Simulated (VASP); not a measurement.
# CdBr2 (I4/mmm) in VASP: notebook

One crystal, CdBr2, is run at these levels: r2SCAN, HSE06; tasks: single point.

Program: VASP 6.6.1. These are calculated values, not measurements. Logs are shortened: lines on timing, memory, paths and dates and some standing lists are left out, and cuts for length are marked.

### Step 1. The cell of the first run

The structure is tetragonal, space group I4/mmm (No. 139). The conventional cell has a = 4.986 Å, b = 4.986 Å, c = 6.941 Å, α = 90.00°, β = 90.00°, γ = 90.00°. Around Cd (site symmetry 4/mmm) lie 8 Br at 3.04 Å. Br (site symmetry -4m2) has 4 Cd at 3.04 Å and 2 Br at 3.47 Å as nearest neighbours.

The cell was built by a generator and needn't be a form met in nature.

### Step 2. Single point, r2SCAN (biaxial_xy strain +1.6%)

The input, POSCAR:

```
CdBr2
1.0
    0.0000000000      3.5259562924      3.4704294216
    3.5259562924      0.0000000000      3.4704294216
    3.5259562924      3.5259562924      0.0000000000
Cd Br
1 2
Direct
    0.0000000000      0.0000000000      0.0000000000
    0.2500000000      0.2500000000      0.2500000000
    0.7500000000      0.7500000000      0.7500000000
```

The input, INCAR.step1:

```
SYSTEM = CdBr2
PREC = Accurate
ENCUT = 520
ISMEAR = 0
SIGMA = 0.01
LREAL = .FALSE.
LASPH = .TRUE.
NELM = 100
NBANDS = 20
GGA = PE
ALGO = Normal
EDIFF = 1E-4
LWAVE = .TRUE.
LCHARG = .FALSE.
```

The input, INCAR.step2:

```
SYSTEM = CdBr2
PREC = Accurate
ENCUT = 520
EDIFF = 1E-6
ISMEAR = 0
SIGMA = 0.01
LREAL = .FALSE.
LASPH = .TRUE.
NELM = 100
ALGO = Normal
ISIF = 2
LWAVE = .FALSE.
LCHARG = .FALSE.
METAGGA = R2SCAN
LMIXTAU = .TRUE.
NBANDS = 20
ISTART = 1
```

The input, KPOINTS:

```
regular mesh
0
G
  6 6 6
  0 0 0
```

Potentials or basis: VASP PAW PBE potentials, release 64 (Cd, Br).

The run is started by

```
cat potpaw_PBE.64/Cd/POTCAR potpaw_PBE.64/Br/POTCAR > POTCAR
cp INCAR.step1 INCAR
mpirun -np 1 vasp_std > vasp.out
cp INCAR.step2 INCAR
mpirun -np 1 vasp_std > vasp.out
```

OUTCAR:

```text
SYSTEM = CdBr2
   PREC = Accurate
   ENCUT = 520
   EDIFF = 1E-6
   ISMEAR = 0
   LREAL = .FALSE.
   LASPH = .TRUE.
   NELM = 100
   ISIF = 2
   METAGGA = R2SCAN
   ISTART = 1

 ion  position               nearest neighbor table
   1  0.000  0.000  0.000-   3 3.04   3 3.04   2 3.04   2 3.04   3 3.04   2 3.04   3 3.04   2 3.04

   2  0.250  0.250  0.250-   1 3.04   1 3.04   1 3.04   1 3.04
   3  0.750  0.750  0.750-   1 3.04   1 3.04   1 3.04   1 3.04

  LATTYP: Found a body centered tetragonal cell.
 ALAT       =     4.9864552090
 C/A-ratio  =     1.3919424826

  Lattice vectors:

 A1 = (   0.0000000000,  -3.5259562924,  -3.4704294216)
 A2 = (   0.0000000000,   3.5259562924,  -3.4704294216)
 A3 = (   3.5259562924,   0.0000000000,   3.4704294216)

Analysis of symmetry for initial positions (statically):
=====================================================================
 Subroutine PRICEL returns:
 Original cell was already a primitive cell.

 Routine SETGRP: Setting up the symmetry group for a
 body centered tetragonal supercell.

 Subroutine GETGRP returns: Found 16 space group operations
 (whereof 16 operations were pure point group operations)
 out of a pool of 16 trial point group operations.

The static configuration has the point symmetry D_4h.

Analysis of symmetry for dynamics (positions and initial velocities):
=====================================================================
 Subroutine PRICEL returns:
 Original cell was already a primitive cell.

 Routine SETGRP: Setting up the symmetry group for a
 body centered tetragonal supercell.

 Subroutine GETGRP returns: Found 16 space group operations
 (whereof 16 operations were pure point group operations)
 out of a pool of 16 trial point group operations.

The dynamic configuration has the point symmetry D_4h.

 Subroutine INISYM returns: Found 16 space group operations
 (whereof 16 operations are pure point group operations),
 and found     1 'primitive' translations

----------------------------------------------------------------------------------------

                                     Primitive cell

  volume of cell :      86.2913

  direct lattice vectors                    reciprocal lattice vectors
     0.000000000  3.525956292  3.470429422    -0.141805501  0.141805501  0.144074389
     3.525956292  0.000000000  3.470429422     0.141805501 -0.141805501  0.144074389
[... 87 lines left out ...]
   EDIFF  = 0.1E-05   stopping-criterion for ELM
   LREAL  =      F    real-space projection
   EDIFFG = 0.1E-04   stopping-criterion for IOM
   NSW    =      0    number of steps for IOM
   IBRION =     -1    ionic relax: 0-MD 1-quasi-New 2-CG
   NFREE  =      0    steps in history (QN), initial steepest desc. (CG)
   ISIF   =      2    stress and relaxation
   ISYM   =      2    0-nonsym 1-usesym 2-fastsym
   POTIM  = 0.5000    time-step for ionic-motion
   TEBEG  =    0.0;   TEEND  =   0.0 temperature during run
   PSTRESS=    0.0 pullay stress
   NELECT =      26.0000    total number of electrons
   NUPDOWN=      -1.0000    fix difference up-down
   EMIN   =  10.00;   EMAX   =-10.00  energy-range for DOS
   EFERMI =   0.00;   METHOD = LEGACY
   ISMEAR =     0;   SIGMA  =   0.01  broadening in eV -4-tet -1-fermi 0-gaus
   EFERMI_NEDOS =   21; number of points for ismear=-14 and -15
   IALGO  =     38    algorithm
   IMIX   =      4    mixing-type and parameters
     AMIX     =   0.40;   BMIX     =  1.00
     AMIX_MAG =   1.60;   BMIX_MAG =  1.00
  volume/ion in A,a.u.               =      28.76       194.11
  Fermi-wavevector in a.u.,A,eV,Ry     =   1.097514  2.074002 16.388735  1.204538
  Thomas-Fermi vector in A             =   2.233876
   LORBIT       =      0    0 simple, 1 ext, 2 COOP (PROOUT), +10 PAW based schemes
   METAGGA = R2SCAN    functional components
   LHFCALC =     F    Hartree Fock is set to
   AEXX    =    0.0000 exact exchange contribution
   IVDW    =     0    specifies the selected vdW correction
   LEPSILON=     F    determine dielectric tensor
   LRPA    =     F    only Hartree local field effects (RPA)
 non-spin polarized calculation
 Gauss-broadening in eV      SIGMA  =   0.01
  energy-cutoff  :      520.00
  volume of cell :       86.29
 maximum number of plane-waves:      2349
 NGX is ok and might be reduce to    40
   NGX = 19   NGY = 19   NGZ = 19

 number of electron      26.0000002 magnetization

 Free energy of the ion-electron system (eV)
  ---------------------------------------------------
  ext. energy  EPLUGINS =         0.00000000
  ---------------------------------------------------
  free energy    TOTEN  =       -48.84528387 eV

  energy without entropy =      -48.84528387  energy(sigma->0) =      -48.84528387

 E-fermi :   0.4803     XC(G=0):  -9.2705

 val. band max:        0.3800988737   @ k =   0.5000   0.5000   0.0000
 cond. band min:       1.1090128946   @ k =   0.0000   0.0000   0.0000
 fundamental gap:      0.7289140210
 Fermi energy:         0.4803263802

 k-point     1 :       0.0000    0.0000    0.0000
  band No.  band energies     occupation
      1     -14.5374      2.00000
      2     -13.2252      2.00000
      3      -7.7913      2.00000
      4      -7.7913      2.00000
      5      -7.7896      2.00000
      6      -7.6168      2.00000
[... 541 lines left out ...]
     19      10.5968      0.00000
     20      11.5023      0.00000

 [... further k-points ...]

------------------------ aborting loop because EDIFF is reached ----------------------------------------

  FORCE on cell =-STRESS in cart. coord.  units (eV):
  Direction    XX          YY          ZZ          XY          YZ          ZX
  --------------------------------------------------------------------------------------
  -------------------------------------------------------------------------------------
  Total       -0.9149465     -0.9149465     -0.1399299      0.0000000     -0.0000000      0.0000000
  in kB      -16.9878819    -16.9878819     -2.5980898      0.0000000     -0.0000000      0.0000000
  external PRESSURE =     -12.1912845 kB  Pullay stress =       0.0000000 kB

 VOLUME and BASIS-vectors are now :
 -----------------------------------------------------------------------------
  energy-cutoff  :      520.00
  volume of cell :       86.29
      direct lattice vectors                 reciprocal lattice vectors
     0.000000000  3.525956292  3.470429422    -0.141805501  0.141805501  0.144074389
     3.525956292  0.000000000  3.470429422     0.141805501 -0.141805501  0.144074389
     3.525956292  3.525956292  0.000000000     0.141805501  0.141805501 -0.144074389

 POSITION                                       TOTAL-FORCE (eV/Angst)
 -----------------------------------------------------------------------------------
      0.00000      0.00000      0.00000         0.000000     -0.000000     -0.000000
      1.76298      1.76298      1.73521        -0.000000      0.000000      0.000000
      5.28893      5.28893      5.20564        -0.000000      0.000000      0.000000
 -----------------------------------------------------------------------------------
    total drift:                               -0.000000      0.000000      0.000000

  FREE ENERGIE OF THE ION-ELECTRON SYSTEM (eV)
  ---------------------------------------------------
  free  energy   TOTEN  =       -48.8452838669 eV

  energy  without entropy=      -48.8452838669  energy(sigma->0) =      -48.84528387
```

OUTCAR.step1:

```text
SYSTEM = CdBr2
   PREC = Accurate
   ENCUT = 520
   ISMEAR = 0
   LREAL = .FALSE.
   LASPH = .TRUE.
[... 780 lines left out ...]
      0.00000      0.00000      0.00000        -0.000000     -0.000000     -0.000000
      1.76298      1.76298      1.73521        -0.000000     -0.000000      0.000000
      5.28893      5.28893      5.20564         0.000000      0.000000      0.000000
 -----------------------------------------------------------------------------------
    total drift:                               -0.000000      0.000000      0.000000

  FREE ENERGIE OF THE ION-ELECTRON SYSTEM (eV)
  ---------------------------------------------------
  free  energy   TOTEN  =        -5.7673316384 eV

  energy  without entropy=       -5.7673316384  energy(sigma->0) =       -5.76733164
```

OSZICAR.step1:

```text
N       E                     dE             d eps       ncg     rms          rms(c)
DAV:   1     0.178447766255E+03    0.17845E+03   -0.12312E+04  1208   0.115E+03
DAV:   2     0.520180754100E+01   -0.17325E+03   -0.16663E+03  1440   0.270E+02
DAV:   3    -0.640695003934E+01   -0.11609E+02   -0.11558E+02  1396   0.696E+01
DAV:   4    -0.650735902384E+01   -0.10041E+00   -0.10038E+00  1360   0.665E+00
DAV:   5    -0.650804480321E+01   -0.68578E-03   -0.68576E-03  1436   0.552E-01    0.579E+00
DAV:   6    -0.584055420502E+01    0.66749E+00   -0.99402E-01  1332   0.985E+00    0.461E+00
DAV:   7    -0.576975244500E+01    0.70802E-01   -0.30747E-01  1328   0.346E+00    0.220E+00
DAV:   8    -0.576756650105E+01    0.21859E-02   -0.32481E-02  1372   0.185E+00    0.389E-01
DAV:   9    -0.576738797712E+01    0.17852E-03   -0.49070E-03  1312   0.686E-01    0.120E-01
DAV:  10    -0.576733163841E+01    0.56339E-04   -0.60503E-04  1344   0.248E-01
   1 F= -.57673316E+01 E0= -.57673316E+01  d E =-.318107E-16
```

Run time: 3 min. Hardware: 1 thread of AMD EPYC 9R45 (Zen 5), shared host; peak memory 0.24 GiB.

What came out:

| Quantity | Value |
| --- | --- |
| Free energy | -48.8453 eV |
| Pressure | -1.2 GPa |
| Band gap on the k mesh | 0.73 eV, indirect (least direct gap 1.57 eV) |

Stress tensor (GPa, compression positive):
```
-1.70  0.00  0.00
 0.00 -1.70  0.00
 0.00  0.00 -0.26
```

Caveat: the PAW data sets were made with another functional, which shifts forces and pressure a little.

### Step 3. Single point, HSE06 (shear_111 strain +3.0%)

The input, POSCAR:

```
CdBr2
1.0
    0.0682517786      3.5386812002      3.5386812002
    3.5386812002      0.0682517786      3.5386812002
    3.5386812002      3.5386812002      0.0682517786
Cd Br
1 2
Direct
    0.0000000000      0.0000000000      0.0000000000
    0.2506300809      0.2506300809      0.2506300809
    0.7493699191      0.7493699191      0.7493699191
```

The input, INCAR.step1:

```
SYSTEM = CdBr2
PREC = Accurate
ENCUT = 520
EDIFF = 1E-5
ISMEAR = 0
SIGMA = 0.01
LREAL = .False.
LASPH = .True.
NELM = 100
ALGO = Normal
ISIF = 2
LWAVE = .True.
LCHARG = .False.
NBANDS = 20
GGA = PE
```

The input, INCAR.step2:

```
SYSTEM = CdBr2
PREC = Accurate
ENCUT = 520
EDIFF = 1E-6
ISMEAR = 0
SIGMA = 0.01
LREAL = .False.
LASPH = .True.
NELM = 100
ALGO = Normal
ISIF = 2
LWAVE = .False.
LCHARG = .False.
GGA = PE
LHFCALC = .True.
HFSCREEN = 0.2079
PRECFOCK = Normal
NBANDS = 20
ISTART = 1
```

The input, KPOINTS:

```
Automatic mesh
0
Gamma
  4 4 4
  0 0 0
```

Potentials or basis: VASP PAW PBE potentials, release 64 (Cd, Br).

The run is started by

```
cat potpaw_PBE.64/Cd/POTCAR potpaw_PBE.64/Br/POTCAR > POTCAR
cp INCAR.step1 INCAR
mpirun -np 1 vasp_std > vasp.out
cp INCAR.step2 INCAR
mpirun -np 1 vasp_std > vasp.out
```

OUTCAR:

```text
SYSTEM = CdBr2
   PREC = Accurate
   ENCUT = 520
   EDIFF = 1E-6
   ISMEAR = 0
   LREAL = .False.
   LASPH = .True.
   NELM = 100
   ISIF = 2
   GGA = PE
   LHFCALC = .True.
   HFSCREEN = 0.2079
   PRECFOCK = Normal
   ISTART = 1

 ion  position               nearest neighbor table
   1  0.000  0.000  0.000-   3 3.01   3 3.01   3 3.01   2 3.01   2 3.01   2 3.01   3 3.10   2 3.10

   2  0.251  0.251  0.251-   1 3.01   1 3.01   1 3.01   1 3.10
   3  0.749  0.749  0.749-   1 3.01   1 3.01   1 3.01   1 3.10

  LATTYP: Found a trigonal (rhomboedric) cell.
 ALAT       =     5.0049163408
 COS(alpha) =     0.5191907788

  Lattice vectors:

 A1 = (   0.0682517786,   3.5386812002,   3.5386812002)
 A2 = (   3.5386812002,   0.0682517786,   3.5386812002)
 A3 = (   3.5386812002,   3.5386812002,   0.0682517786)

Analysis of symmetry for initial positions (statically):
=====================================================================
 Subroutine PRICEL returns:
 Original cell was already a primitive cell.

 Routine SETGRP: Setting up the symmetry group for a
 trigonal (rhombohedral) supercell.

 Subroutine GETGRP returns: Found 12 space group operations
 (whereof 12 operations were pure point group operations)
 out of a pool of 12 trial point group operations.

The static configuration has the point symmetry D_3d.

Analysis of symmetry for dynamics (positions and initial velocities):
=====================================================================
 Subroutine PRICEL returns:
 Original cell was already a primitive cell.

 Routine SETGRP: Setting up the symmetry group for a
 trigonal (rhombohedral) supercell.

 Subroutine GETGRP returns: Found 12 space group operations
[... 115 lines left out ...]
  Fermi-wavevector in a.u.,A,eV,Ry     =   1.098493  2.075851 16.417971  1.206687
  Thomas-Fermi vector in A             =   2.234871
   LORBIT       =      0    0 simple, 1 ext, 2 COOP (PROOUT), +10 PAW based schemes
   GGA     = PE    functional components
   LHFCALC =     T    Hartree Fock is set to
   PRECFOCK=normal    Normal, Fast or Accurate (Low or Medium for compatibility)
   ENCUT4O =  -1.0   cutoff for four orbital integrals eV
   NKREDX  =     1    reduce k-point grid by
   NKREDY  =     1    reduce k-point grid by
   NKREDZ  =     1    reduce k-point grid by
   AEXX    =    0.2500 exact exchange contribution
   HFSCREEN=    0.2079 screening length (either q_TF or 0.3 A-1)
   HFSCREENC=   0.2079 screening length for correlation (either q_TF or 0.3 A-1)
   ENCUTFOCK=  -1.0 apply spherical cutoff to Coloumb kernel
   IVDW    =     0    specifies the selected vdW correction
   LEPSILON=     F    determine dielectric tensor
   LRPA    =     F    only Hartree local field effects (RPA)
 non-spin polarized calculation
 Gauss-broadening in eV      SIGMA  =   0.01
  energy-cutoff  :      520.00
  volume of cell :       86.06
 maximum number of plane-waves:      2326
 NGX is ok and might be reduce to    40
  NGX = 28; NGY = 28; NGZ = 28

 number of electron      26.0000000 magnetization

 Free energy of the ion-electron system (eV)
  ---------------------------------------------------
  ext. energy  EPLUGINS =         0.00000000
  ---------------------------------------------------
  free energy    TOTEN  =        -7.54997628 eV

  energy without entropy =       -7.54997628  energy(sigma->0) =       -7.54997628

 E-fermi :   0.0417     XC(G=0):  -7.3222

 val. band max:       -0.0552190376   @ k =   0.5000   0.5000  -0.0000
 cond. band min:       1.2707656803   @ k =   0.0000   0.0000   0.0000
 fundamental gap:      1.3259847179
 Fermi energy:         0.0417451286

 k-point     1 :       0.0000    0.0000    0.0000
  band No.  band energies     occupation
      1     -15.6410      2.00000
      2     -14.2440      2.00000
      3      -9.1541      2.00000
      4      -9.1541      2.00000
      5      -9.1349      2.00000
      6      -8.9574      2.00000
[... 288 lines left out ...]
     19      10.7942      0.00000
     20      10.7942      0.00000

------------------------ aborting loop because EDIFF is reached ----------------------------------------

  FORCE on cell =-STRESS in cart. coord.  units (eV):
  Direction    XX          YY          ZZ          XY          YZ          ZX
  --------------------------------------------------------------------------------------
  -------------------------------------------------------------------------------------
  Total       -0.5532237     -0.5532237     -0.5532237      0.2048592      0.2048592      0.2048592
  in kB      -10.2992445    -10.2992445    -10.2992445      3.8138195      3.8138195      3.8138195
  external PRESSURE =     -10.2992445 kB  Pullay stress =       0.0000000 kB

 VOLUME and BASIS-vectors are now :
 -----------------------------------------------------------------------------
  energy-cutoff  :      520.00
  volume of cell :       86.06
      direct lattice vectors                 reciprocal lattice vectors
     0.068251779  3.538681200  3.538681200    -0.145450525  0.142698254  0.142698254
     3.538681200  0.068251779  3.538681200     0.142698254 -0.145450525  0.142698254
     3.538681200  3.538681200  0.068251779     0.142698254  0.142698254 -0.145450525

 POSITION                                       TOTAL-FORCE (eV/Angst)
 -----------------------------------------------------------------------------------
      0.00000      0.00000      0.00000        -0.000000     -0.000000     -0.000000
      1.79091      1.79091      1.79091         0.004566      0.004566      0.004566
      5.35471      5.35471      5.35471        -0.004566     -0.004566     -0.004566
 -----------------------------------------------------------------------------------
    total drift:                               -0.000072     -0.000024     -0.000071

  FREE ENERGIE OF THE ION-ELECTRON SYSTEM (eV)
  ---------------------------------------------------
  free  energy   TOTEN  =        -7.5499762794 eV

  energy  without entropy=       -7.5499762794  energy(sigma->0) =       -7.54997628
```

OSZICAR.step1:

```text
N       E                     dE             d eps       ncg     rms          rms(c)
DAV:   1     0.174318006648E+03    0.17432E+03   -0.12462E+04   528   0.116E+03
DAV:   2     0.563615033035E+01   -0.16868E+03   -0.16183E+03   580   0.264E+02
DAV:   3    -0.640483981610E+01   -0.12041E+02   -0.11983E+02   616   0.706E+01
DAV:   4    -0.650861343887E+01   -0.10377E+00   -0.10375E+00   576   0.668E+00
DAV:   5    -0.650932644094E+01   -0.71300E-03   -0.71299E-03   580   0.546E-01    0.582E+00
DAV:   6    -0.584387057139E+01    0.66546E+00   -0.97622E-01   552   0.980E+00    0.461E+00
DAV:   7    -0.577164565524E+01    0.72225E-01   -0.29989E-01   556   0.346E+00    0.221E+00
DAV:   8    -0.576955944195E+01    0.20862E-02   -0.32920E-02   588   0.186E+00    0.382E-01
DAV:   9    -0.576939455398E+01    0.16489E-03   -0.44907E-03   560   0.665E-01    0.121E-01
DAV:  10    -0.576936128295E+01    0.33271E-04   -0.57286E-04   576   0.239E-01    0.495E-02
DAV:  11    -0.576938974831E+01   -0.28465E-04   -0.13336E-04   560   0.105E-01    0.156E-02
DAV:  12    -0.576938369133E+01    0.60570E-05   -0.22697E-05   432   0.415E-02
   1 F= -.57693837E+01 E0= -.57693837E+01  d E =-.110299E-12
```

Wall time 24 min (1 thread of AMD EPYC 9R45 (Zen 5), shared host); peak memory 0.32 GiB.

What came out:

```yaml
Free_energy: -7.5500 eV
Pressure: -1.0 GPa
Largest_force: 0.008 eV/Å
Band_gap_on_the_k_mesh: 1.33 eV, indirect (least direct gap 2.15 eV)
```

Forces in eV/Å, atoms in the order of the input:
```
Cd   0.000  0.000  0.000
Br   0.005  0.005  0.005
Br  -0.005 -0.005 -0.005
```

Caveat: the PAW data sets were made with another functional, which shifts forces and pressure a little.
